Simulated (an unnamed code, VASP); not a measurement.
# Si106SnGe25 (amorphous Si0.8Ge0.2): VASP beside the unnamed code, part 2 of 2

One calculation is typed for both programs; each brings its own data sets. How far apart do they land? Of the first pair: The structure shown is the start of the unnamed-code relaxation below; VASP solves that cell, so the two are compared at the walk's first step.

VASP 6.6.1 and the unnamed code.

So far. Step 3 (VASP: single point, PBEsol, start cell, pair 1): The run ends at a pressure of -1.24 GPa, with forces up to 1.5 eV/Å.

## 5. The unnamed code: relaxation, PBEsol

This run makes the geometry at which the two programs are then compared.

The structure compared here is the end of the unnamed-code relaxation.

This is the run of step 2 again, met here at its other cell.

## 6. VASP: single point, PBEsol, relaxed atoms in a fixed cell, pair 2

The same cell, functional, mesh and smearing now go to VASP, with its own data sets.

Input file INCAR:

```
SYSTEM = Si106SnGe25
PREC = Accurate
ENCUT = 410
EDIFF = 1E-06
NELM = 120
ISMEAR = -1
SIGMA = 0.025
LREAL = Auto
ALGO = Normal
GGA = PS
NBANDS = 486
LORBIT = 11
LWAVE = .FALSE.
LCHARG = .FALSE.
ISIF = 2
LASPH = .TRUE.
GGA_COMPAT = .FALSE.
EFERMI = MIDGAP
```

Input file POSCAR:

```
Si106SnGe25
1.0
   14.0275000000      0.0000000000      0.0000000000
    0.0000000000     14.0275000000      0.0000000000
    0.0000000000      0.0000000000     14.0275000000
Si Ge Sn
106 25 1
Direct
    0.7346300000      0.0942300000      0.3062100000
    0.5675600000      0.6094200000      0.6683600000
[... 6 atom lines left out ...]
    0.8049300000      0.1435700000      0.9873900000
    0.3670100000      0.8999600000      0.0524600000
[... 8 atom lines left out ...]
    0.4592500000      0.0916400000      0.0335500000
[... 1 atom line left out ...]
    0.1993600000      0.8540400000      0.2853700000
[... 1 atom line left out ...]
    0.5763400000      0.1133700000      0.2480600000
[... 4 atom lines left out ...]
    0.3674300000      0.8663100000      0.8881500000
    0.0771200000      0.0179800000      0.0051400000
    0.0439200000      0.2772000000      0.7024900000
    0.3386100000      0.0387800000      0.1401100000
[... 2 atom lines left out ...]
    0.3277700000      0.4704400000      0.8004100000
[... 5 atom lines left out ...]
    0.1044400000      0.8573900000      0.0436100000
[... 4 atom lines left out ...]
    0.2868700000      0.2465200000      0.8983400000
[... 4 atom lines left out ...]
    0.2134100000      0.2459500000      0.7403000000
[... 1 atom line left out ...]
    0.0617200000      0.0479800000      0.8438100000
    0.0968400000      0.7766200000      0.8950100000
[... 2 atom lines left out ...]
    0.4041200000      0.1261500000      0.8801600000
[... 1 atom line left out ...]
    0.9744000000      0.1633000000      0.2026600000
[... 3 atom lines left out ...]
    0.2202900000      0.3742300000      0.1908800000
[... 1 atom line left out ...]
    0.8718700000      0.3918200000      0.0273700000
[... 2 atom lines left out ...]
    0.5261100000      0.4018000000      0.9579400000
    0.1721400000      0.4165800000      0.7694800000
[... 2 atom lines left out ...]
    0.1951100000      0.0759400000      0.7484400000
    0.3303400000      0.0737800000      0.3757100000
[... 5 atom lines left out ...]
    0.9306200000      0.0617700000      0.0721600000
[... 1 atom line left out ...]
    0.3552600000      0.3954300000      0.9505400000
[... 1 atom line left out ...]
    0.9943000000      0.2098200000      0.8478100000
[... 3 atom lines left out ...]
    0.4474800000      0.0086300000      0.2728400000
    0.9842700000      0.7908600000      0.1405700000
[... 1 atom line left out ...]
    0.2214600000      0.4491900000      0.0415800000
    0.3425800000      0.9979900000      0.7856900000
    0.0146100000      0.8874500000      0.7925300000
[... 5 atom lines left out ...]
    0.2444900000      0.8153100000      0.1241800000
    0.3834300000      0.2360700000      0.3753200000
[... 1 atom line left out ...]
    0.2097300000      0.0237100000      0.2678100000
    0.0160100000      0.3257200000      0.9761600000
[... 2 atom lines left out ...]
    0.1060700000      0.4570300000      0.9180100000
[... 3 atom lines left out ...]
    0.3778500000      0.3110100000      0.2250600000
[... 5 atom lines left out ...]
    0.5346400000      0.1684400000      0.7831500000
    0.5878500000      0.9967000000      0.1003400000
[... 2 atom lines left out ...]
    0.5038500000      0.2224200000      0.1324300000
    0.8587600000      0.9066200000      0.1125100000
[... 4 atom lines left out ...]
    0.0937700000      0.2575900000      0.1152000000
[... 3 atom lines left out ...]
    0.0488000000      0.0713500000      0.3250500000
    0.0703200000      0.3299000000      0.2884300000
[... 2 atom lines left out ...]
    0.2161600000      0.1397500000      0.0356100000
```

Input file KPOINTS:

```
Automatic mesh
0
Gamma
1 1 1
0 0 0
```

The projector-augmented-wave data sets are Si, Ge_d and Sn_d (PBE family, release 64).

Command:

```sh
$ export OMP_NUM_THREADS=3
$ mpirun -np 1 vasp_gam
```

The program printed:

```text
[banner, memory and clock lines left out]
running    1 mpi-ranks, on    1 nodes
[...]
Offloading initialized ...    1 GPUs detected
[...]
[... a notice as in an earlier step ...]

 LDA part: xc-table for (Slater+PW92), standard interpolation
 POSCAR, INCAR and KPOINTS ok, starting setup
[...]
entering main loop
       N       E                     dE             d eps       ncg     rms          rms(c)
DAV:   1     0.130021101478E+05    0.13002E+05   -0.24306E+05  1100   0.245E+03
DAV:   2     0.217807733672E+04   -0.10824E+05   -0.10472E+05   972   0.666E+02
DAV:   3    -0.347678078256E+03   -0.25258E+04   -0.23527E+04  1130   0.222E+02
DAV:   4    -0.705818461375E+03   -0.35814E+03   -0.34270E+03  1224   0.848E+01
[...]
DAV:  17    -0.710076840350E+03   -0.28614E-05   -0.44763E-06   992   0.870E-03    0.254E-03
DAV:  18    -0.710076841554E+03   -0.12045E-05   -0.22403E-06   856   0.333E-03    0.174E-03
DAV:  19    -0.710076842137E+03   -0.58239E-06   -0.91144E-07   744   0.250E-03
   1 F= -.71007684E+03 E0= -.71006924E+03  d E =-.151958E-01
```

OUTCAR, selected parts (step 6):

```text
  FREE ENERGIE OF THE ION-ELECTRON SYSTEM (eV)
  ---------------------------------------------------
  free  energy   TOTEN  =      -710.0768421368 eV

  energy  without entropy=     -710.0616463591  energy(sigma->0) =     -710.06924425
```

The run ends at a pressure of -1.30 GPa, with forces up to 0.068 eV/Å.

## 7. Differences

Both answers:

```
              quantity  unnamed  VASP  difference
gap on the k mesh (eV)   0.186  0.185      +0.001
```

The largest component of a force difference here is 15 meV/Å. A gap on the mesh is an upper bound, since the band edges may lie between its points.

## 8. Summary of results

* r.m.s. force difference (single point, PBEsol, start cell, pair 1): 5.0 meV/Å
* difference in gap on the k mesh (single point, PBEsol, relaxed atoms in a fixed cell, pair 2): 9.0e-4 eV

**Reading.** The r.m.s. force difference is 5.0 meV/Å (single point, PBEsol, start cell, pair 1), within the 12 meV/Å picked in this series as the mark of a large difference. Such differences can come from data sets, numerical settings and the points named under the comparisons, not from the functional's error against experiment.

[Lines on the potential files, build, host, timing and source positions are cut from VASP's logs without a mark.]

[Logs are printed without paths, hosts, clocks, repeated set-up lines and the standing remarks that a program may print on its own settings, such as how far it seeks lower states.]

[Hosts, paths, dates, database ids (printed as entryN), source tags and the programs' standing remarks are cut or masked in the printed files.]

[VASP runs that did not converge can be left out without a line of their own.]
